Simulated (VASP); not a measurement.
Here is the system:

```
La
1.0
    1.88721    -3.26874     0.00000
    1.88721     3.26874     0.00000
    0.00000     0.00000    12.06427
La
4
Direct
  0.00000   0.00000   0.48342
  0.00000   0.00000   0.00000
  0.33333   0.66667   0.25000
  0.66667   0.33333   0.75000
```

Calculation: PBE GGA, VASP's PBE PAW potentials (set 64) (plane waves; VASP). Run with 480 eV cut-off, 10×10×4 Γ-centred mesh, first-order Methfessel-Paxton smearing of 0.10 eV, potentials La.

Q: Which forces act on the atoms, in eV/Å?

A: 
```tsv
atom	Fx	Fy	Fz
La1	0.000	0.000	0.399
La2	0.000	0.000	-0.120
La3	0.000	0.000	-0.183
La4	0.000	0.000	-0.095
```

Q: Give the stress tensor in GPa (positive for a compressed cell).

A: 
```
0.09  0.00  0.00
0.00  0.09  0.00
0.00  0.00  0.28
```
The pressure is its mean diagonal, 0.15 GPa.

The compound is La in the dhcp structure. This cell was strained or had an atom moved on purpose.
